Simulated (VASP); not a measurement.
VASP runs on RbCrF6 (space group R-3) share one base input (PBEsol GGA, plane waves, VASP's PBE PAW potentials (set 64)) and change the settings named in each case.

POSCAR:
```
RbCrF6
1
    3.7074100000     2.1404740000     2.4695430000
   -3.7074100000     2.1404740000     2.4695430000
    0.0000000000    -4.2809480000     2.4695430000
Rb Cr F
1 1 6
Direct
  0.0000000000   0.0000000000   0.0000000000
  0.5000000000   0.5000000000   0.5000000000
  0.7018800000   0.7939300000   0.4189400000
  0.2981200000   0.2060700000   0.5810600000
  0.4189400000   0.7018800000   0.7939300000
  0.5810600000   0.2981200000   0.2060700000
  0.7939300000   0.4189400000   0.7018800000
  0.2060700000   0.5810600000   0.2981200000
```

### KPOINTS
```
Automatic
0
gamma
3 3 3
0 0 0
```

INCAR:
```
! general
SYSTEM  = RbCrF6
PREC    = Accurate
ENCUT   = 400   ! plane-wave cut-off (eV)
LREAL   = .False.
LASPH   = .True.   ! aspherical one-centre terms

! electronic loop
EDIFF   = 1E-6
NELM    = 100   ! most electronic steps
ALGO    = Normal
LMAXMIX = 4   ! l cut-off of mixed one-centre charges

! smearing
ISMEAR  = -1   ! Fermi-Dirac
SIGMA   = 0.05

! functional
GGA     = PS   ! PBEsol

! spin
ISPIN   = 2   ! spin-polarised

! ions
ISIF    = 2

! output
LWAVE   = .False.
LCHARG  = .False.
LORBIT  = 11   ! lm-projected
```

POTCAR, in this order: Rb_sv Cr_pv F (PBE.64 set). Program: vasp_std. The INCAR's line for the spin-polarised start is left out here.

```tsv
change	E(σ→0) (eV/atom)	pressure (GPa)	largest force (eV/Å)	−TS (eV)
base run	-5.3647	-9.28	0.093	-0.0711
GGA removed, POTCAR Rb_sv Cr_pv F (LDA.64 set)	-5.6803	-12.98	0.315	-0.0714
GGA_COMPAT = .FALSE., ISPIN removed, LNONCOLLINEAR = .TRUE., LSORBIT = .TRUE., another spin-polarised start, program vasp_ncl	-5.3695	…	…	…
KPOINTS 1×1×1 Γ-centred mesh	-5.2910	-9.84	0.144	-0.0723
LDAU = .TRUE., LDAUJ = 0 0 0, LDAUL = -1 2 -1, LDAUTYPE = 2, LDAUU = 0 5.0 0	-4.7648	…	…	…
```

### Question
Some entries are withheld; supply them.

### Answer

- GGA_COMPAT = .FALSE., ISPIN removed, LNONCOLLINEAR = .TRUE., LSORBIT = .TRUE., another spin-polarised start, program vasp_ncl, pressure (GPa): -9.26
- GGA_COMPAT = .FALSE., ISPIN removed, LNONCOLLINEAR = .TRUE., LSORBIT = .TRUE., another spin-polarised start, program vasp_ncl, largest force (eV/Å): 0.094
- GGA_COMPAT = .FALSE., ISPIN removed, LNONCOLLINEAR = .TRUE., LSORBIT = .TRUE., another spin-polarised start, program vasp_ncl, −TS (eV): -0.0706
- LDAU = .TRUE., LDAUJ = 0 0 0, LDAUL = -1 2 -1, LDAUTYPE = 2, LDAUU = 0 5.0 0, pressure (GPa): -7.89
- LDAU = .TRUE., LDAUJ = 0 0 0, LDAUL = -1 2 -1, LDAUTYPE = 2, LDAUU = 0 5.0 0, largest force (eV/Å): 0.191
- LDAU = .TRUE., LDAUJ = 0 0 0, LDAUL = -1 2 -1, LDAUTYPE = 2, LDAUU = 0 5.0 0, −TS (eV): 0.0000

Energies of different potentials or functionals have different zeros.  The run has a spin-polarised start. At 400 eV the pressure can carry a Pulay error.

Left out are runs that ran out of time, are held back, or changed the cell or the kind of run, fixed moments of cells without a moment, rows past the twelfth, gaps on odd meshes, pressures of charged cells and columns that move by less than the noise.

The structure comes from a computed database's RbCrF6 entry; how it stands against other phases isn't given here. The cell was not relaxed at this level, forces remain on its atoms.
